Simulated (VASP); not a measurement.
VASP runs on Al₂HgS₄ (space group I-4) share one base input (PBEsol GGA, plane waves, VASP's PBE PAW potentials (set 64)) and change the settings named in each case.

### KPOINTS
```
Automatic mesh
0
G
 6 6 6
0 0 0
```

**INCAR**
```
SYSTEM = Al2HgS4
PREC = Accurate; ENCUT = 300; LREAL = .False.
LASPH = .True.
EDIFF = 1E-6; NELM = 100; ALGO = Normal
LMAXMIX = 6
ISMEAR = -1; SIGMA = 0.01
GGA = PS
ISIF = 2
LWAVE = .False.; LCHARG = .False.
```

**POSCAR**
```
Al2HgS4
6.5608380
 -0.4312642684   0.4312642684   0.7924784913
  0.4312642684  -0.4312642684   0.7924784913
  0.4312642684   0.4312642684  -0.7924784913
Al Hg S
2 1 4
direct
  0.2500000000   0.7500000000   0.5000000000
  0.5000000000   0.5000000000   0.0000000000
  0.0000000000   0.0000000000   0.0000000000
  0.1453600000   0.5974600000   0.0135400000
  0.4025400000   0.4160800000   0.5479000000
  0.5839200000   0.1318200000   0.9864600000
  0.8681800000   0.8546400000   0.4521000000
```

POTCAR, in this order: Al Hg S (PBE.64 set). Program: vasp_std.

| change | E(σ→0) (eV/atom) | pressure (GPa) |
|---|---|---|
| base run | -4.5677 | -3.52 |
| GGA removed, POTCAR Al Hg S (LDA.64 set) | -4.8224 | ? |
| GGA_COMPAT = .FALSE., LNONCOLLINEAR = .TRUE., LSORBIT = .TRUE., MAGMOM = 0.0 0.0 0.0 0.0 0.0 0.0 0.0 0.0 0.0 0.0 0.0 0.0 0.0 0.0 0.0 0.0 0.0 0.0 0.0 0.0 0.0, program vasp_ncl | -4.6071 | ? |
| KPOINTS 3×3×3 Γ-centred mesh | -4.5669 | -3.52 |

Question: Some entries are withheld; supply them.

Answer: 
- GGA_COMPAT = .FALSE., LNONCOLLINEAR = .TRUE., LSORBIT = .TRUE., MAGMOM = 0.0 0.0 0.0 0.0 0.0 0.0 0.0 0.0 0.0 0.0 0.0 0.0 0.0 0.0 0.0 0.0 0.0 0.0 0.0 0.0 0.0, program vasp_ncl, pressure (GPa): -3.65
- GGA removed, POTCAR Al Hg S (LDA.64 set), pressure (GPa): -5.20

Energies of different potentials or functionals have different zeros. Unless said otherwise, spin-orbit coupling is left out, though it shifts the bands of the heavy elements here.

Left out are runs that ran out of time, are held back, or changed the cell or the kind of run, fixed moments of cells without a moment, rows past the twelfth, gaps on odd meshes, pressures of charged cells and columns that move by less than the noise.

The structure comes from a computed database's Al2HgS4 entry; how it stands against other phases isn't given here. The cell was not relaxed at this level, its lattice was scaled by up to 2.5 %.
